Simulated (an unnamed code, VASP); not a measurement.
# NiO2: VASP beside the unnamed code, part 2 of 2

Aim: how closely do two programs agree when they are given the same cell, functional and k mesh? Of the first pair: The structure shown is the start of the unnamed-code relaxation below; VASP solves that cell, so the two are compared at the walk's first step.

VASP 6.6.1 and the unnamed code.

So far: Starting point; the unnamed code: relaxation, PBEsol; VASP: single point, PBEsol, start cell, pair 1.

### 4. Comparison

Known differences besides the potentials themselves: the unnamed code cuts the interaction across the vacuum, VASP repeats the sheet with a dipole correction (LDIPOL); the data sets hold 30 valence electrons in the unnamed code (on its default PAW (the set named soft_2) files) and 22 in VASP; the cutoff is 420 eV in the unnamed code and 520 eV in VASP; the unnamed code makes its cores anew for this functional, VASP keeps those of its PBE data sets. Total energies have different zeros and are not compared.

Forces (eV/Å; atoms numbered as in POSCAR):

| atom | unnamed code x, y, z | VASP x, y, z |
| --- | --- | --- |
| Ni1 | 0.000, 0.000, 0.000 | 0.000, 0.000, 0.000 |
| O2 | 0.000, 0.000, -3.946 | 0.000, 0.000, -3.867 |
| O3 | 0.000, 0.000, 3.946 | 0.000, 0.000, 3.867 |

The forces differ by 37 meV/Å r.m.s., which is 2.0 % of the r.m.s. force of 1.823 eV/Å (both taken over all components). Where the cell holds vacuum, a pressure given here is an average over it and none of the material.

### 5. The unnamed code: relaxation, PBEsol

This run makes the geometry at which the two programs are then compared.

The structure compared here is the end of the unnamed-code relaxation.

This is the run of step 2 again, met here at its other cell.

### 6. VASP: single point, PBEsol, relaxed cell, pair 2

The same cell, functional, mesh and smearing now go to VASP, with its own data sets.

File INCAR:

```
SYSTEM = NiO2
PREC = Accurate
ENCUT = 520
EDIFF = 1E-06
NELM = 120
ISMEAR = -1
SIGMA = 0.02
LREAL = .FALSE.
ALGO = Normal
GGA = PS
NBANDS = 17
LASPH = .TRUE.
LORBIT = 11
LWAVE = .FALSE.
LCHARG = .FALSE.
ISIF = 2
LDIPOL = .TRUE.
IDIPOL = 3
DIPOL = 0.5 0.5 0.322
LVHAR = .TRUE.
GGA_COMPAT = .FALSE.
EFERMI = MIDGAP
NELMDL = -8
```

File POSCAR:

```
NiO2
1.0
    2.7835369315      0.0000000000      0.0000000000
   -1.3917684658      2.4106136951      0.0000000000
    0.0000000000      0.0000000000     28.6280292752
Ni O
1 2
Direct
    0.0000000000      0.0000000000      0.3216081425
    0.3333333333      0.6666666667      0.3542057626
    0.6666666667      0.3333333333      0.2890105224
```

File KPOINTS:

```
Automatic mesh
0
Gamma
9 9 1
0 0 0
```

The projector-augmented-wave data sets are Ni and O (PBE family, release 64).

Command:

```bash
$ mpirun -np 1 vasp_std
```

Numbers of over 12 decimals in the logs are rounded to 6 here.

Output:

```text
[banner, memory and clock lines left out]
running    1 mpi-ranks, on    1 nodes
[...]
[... a notice as in an earlier step ...]

 LDA part: xc-table for (Slater+PW92), standard interpolation
 POSCAR, INCAR and KPOINTS ok, starting setup
[...]
entering main loop
       N       E                     dE             d eps       ncg     rms          rms(c)
DAV:   1     0.199792435144E+03    0.19979E+03   -0.86766E+03   408   0.101E+03
DAV:   2     0.269432518087E+01   -0.19710E+03   -0.18432E+03   603   0.245E+02
DAV:   3    -0.258060272880E+02   -0.28500E+02   -0.28248E+02   446   0.121E+02
DAV:   4    -0.264325411971E+02   -0.62651E+00   -0.62594E+00   517   0.233E+01
[...]
DAV:  25    -0.187575251798E+02   -0.16314E-05   -0.98979E-08   428   0.414E-03    0.397E-04
DAV:  26    -0.187575264411E+02   -0.12613E-05   -0.47084E-08   442   0.177E-03    0.533E-04
DAV:  27    -0.187575267457E+02   -0.30459E-06   -0.62943E-09   443   0.175E-03
   1 F= -.18757527E+02 E0= -.18757527E+02  d E =-.600819E-15
```

OUTCAR, selected parts (step 6):

```text
  Total        0.1618689      0.1618689      0.0694229     -0.0000000      0.0000000      0.0000000
  in kB        1.3500748      1.3500748      0.5790247     -0.0000000      0.0000000      0.0000000
  external PRESSURE =       1.0930581 kB  Pullay stress =       0.0000000 kB

 POSITION                                       TOTAL-FORCE (eV/Angst)
 -----------------------------------------------------------------------------------
      0.00000      0.00000      9.20701         0.000000     -0.000000      0.000000
     -0.00000      1.60708     10.14021         0.000000     -0.000000      0.066830
      1.39177      0.80354      8.27380        -0.000000      0.000000     -0.066830
 -----------------------------------------------------------------------------------
    total drift:                               -0.000000     -0.000000     -0.000049

  FREE ENERGIE OF THE ION-ELECTRON SYSTEM (eV)
  ---------------------------------------------------
  free  energy   TOTEN  =       -18.7575267457 eV

  energy  without entropy=      -18.7575267457  energy(sigma->0) =      -18.75752675

[... 1 part as in an earlier step ...]

[... 2 further parts left out ...]
[key lines of the parts left out:]
E-fermi :  -5.7143
```

### 7. Differences

What differs besides the data sets and the points named for the pairs above, as far as they apply: the data sets hold 30 valence electrons in the unnamed code (on its default PAW (the set named soft_2) files) and 22 in VASP. Total energies have different zeros and are not compared.

Both answers:

| quantity | unnamed code | VASP | difference |
| --- | --- | --- | --- |
| gap on the k mesh (eV) | 1.362 | 1.344 | +0.018 |

Forces (eV/Å; atoms numbered as in POSCAR):

| atom | unnamed code x, y, z | VASP x, y, z |
| --- | --- | --- |
| Ni1 | 0.000, 0.000, 0.000 | 0.000, 0.000, 0.000 |
| O2 | 0.000, 0.000, 0.001 | 0.000, 0.000, 0.067 |
| O3 | 0.000, 0.000, -0.001 | 0.000, 0.000, -0.067 |

The forces differ by 31 meV/Å r.m.s., where the r.m.s. force is 0.001 eV/Å in the unnamed code and 0.032 eV/Å in VASP: the atoms lie near their places of rest in the unnamed code, so a percentage would say little (all taken over all components). A gap on the mesh is an upper bound, since the band edges may lie between its points. Where the cell holds vacuum, a pressure given here is an average over it and none of the material.

### 8. Other set-ups

Further runs change the set-up of one program: the unnamed code's method, potentials or start, or VASP's data sets, cutoff or form of LDA. The table gives the unnamed code less VASP for each quantity, since a change that brings one quantity closer may part another.

| run | r.m.s. force difference (meV/Å) | gap on the k mesh (eV) |
| --- | --- | --- |
| as above | 31 | 0.018 |
| VASP with the data sets Ni_sv_GW and O | 18 | 0.0065 |

### 9. Summary of results

```json
{"r.m.s. force difference (single point, PBEsol, start cell, pair 1)": "2.0 % of the r.m.s. force", "r.m.s. force difference (single point, PBEsol, relaxed cell, pair 2)": "31 meV/Å"}
```

What this shows: The r.m.s. force difference is 31 meV/Å (single point, PBEsol, relaxed cell, pair 2), beyond the 12 meV/Å picked in this series as the mark of a large difference. The data sets hold unlike numbers of valence electrons (30 in the unnamed code and 22 in VASP), so part of the differences may come from the potentials. Single point, PBEsol, relaxed cell, pair 2, VASP with the data sets Ni_sv_GW and O: r.m.s. force difference goes from 31 to 18 meV/Å; the difference in gap on the k mesh goes from 0.018 to 0.0065 eV. How closely two codes agree says nothing of how well the functional describes the real material.

[Lines on the potential files, build, host, timing and source positions are cut from VASP's logs without a mark.]

[Logs are printed without paths, hosts, clocks, repeated set-up lines and the standing remarks that a program may print on its own settings, such as how far it seeks lower states.]

[Hosts, paths, dates, database ids (printed as entryN), source tags and the programs' standing remarks are cut or masked in the printed files.]

[VASP runs that did not converge can be left out without a line of their own.]
